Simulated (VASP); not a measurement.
Li2S (antifluorite): the cohesive energy from VASP (plane waves, PAW) at several levels of theory. Atoms are spin-polarised in a large box without symmetry, with the spin fixed by Hund's rule, and may not be in the lowest state of each functional; no zero-point energy is added.

```tsv
level	cohesive energy (eV/atom)
LDA	3.94
PBE	3.44
PBEsol	3.60
```

The cell of the LDA run:

```
CELL_PARAMETERS angstrom
      0.00000     2.78481     2.78481
      2.78481     0.00000     2.78481
      2.78481     2.78481     0.00000
ATOMIC_POSITIONS crystal
  Li 0.25000 0.25000 0.25000
  Li 0.75000 0.75000 0.75000
  S  0.00000 0.00000 0.00000
```

Only levels that ran to the end are used. Left out are those held back, those with too coarse a band path, GW runs whose mesh misses a band edge, hybrids' fits of cells that aren't cubic and levels without matching references; a question may draw on a part of the rest.
